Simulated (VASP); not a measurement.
Here is a VASP 6.6.1 calculation.

Contents of INCAR:

```
SYSTEM = In4HgP3
PREC = Accurate ; ENCUT = 520
EDIFF = 1E-6 ; ISMEAR = -1
SIGMA = 0.1 ; LREAL = .False.
LASPH = .True. ; NELM = 60
ALGO = Fast ; ISIF = 2
LWAVE = .False. ; LCHARG = .False.
GGA = PE ; NBANDS = 50
```

KPOINTS

```
regular mesh
0
Gamma
  4 4 1
  0 0 0
```

File POSCAR:

```
In4HgP3
1.0
    3.8678500000     -0.1132560000     -0.0090360000
    1.8358390000      3.2207350000      0.0562230000
   -0.0373060000      0.2895690000     15.7796500000
Hg In P
1 4 3
Direct
    0.5855955016      0.1396245737      0.1743365238
    0.1936420591      0.8624703333      0.0438297478
    0.4841535520      0.8374450279      0.3149777175
    0.8467962736      0.2002069628      0.5494482714
    0.2334229820      0.4487975370      0.7789391061
    0.2190665147      0.4115620919      0.4171757440
    0.4766708929      0.8104329899      0.6523348252
    0.8018899723      0.1703674200      0.9029990722
```

Potentials or basis: VASP PAW PBE potentials, release 64 (Hg, In_d, P).

Run with:

```sh
$ cat potpaw_PBE.64/Hg/POTCAR potpaw_PBE.64/In_d/POTCAR potpaw_PBE.64/P/POTCAR > POTCAR
$ mpirun -np 1 vasp_std > vasp.out
```

Problem. What does it give for the band gap on the k mesh?

Solution. None (metal or under the smearing width).

Problem. Estimate the pressure.

Solution. -0.5 GPa.

Problem. Estimate the largest force.

Solution. 2.253 eV/Å.

Forces on the atoms (eV/Å):
```
Hg   0.621  0.562 -1.273
In   0.134 -0.330 -0.481
In  -0.370 -1.268  1.825
In  -0.114 -0.083 -0.267
In  -0.379  0.081  0.307
P   -0.201  0.637  0.612
P    0.129  0.244  0.219
P    0.178  0.156 -0.942
```

Caveat: the k mesh is coarse (spacing up to 0.48 Å⁻¹), so the values aren't converged. Spin-orbit coupling is left out, which matters for the levels of Hg.

Cost: the PBE single point behind this (8 atoms in its input) took 75 s (wall time) on one MPI rank of Intel Xeon 6975P-C (Granite Rapids). The host was shared with other jobs.
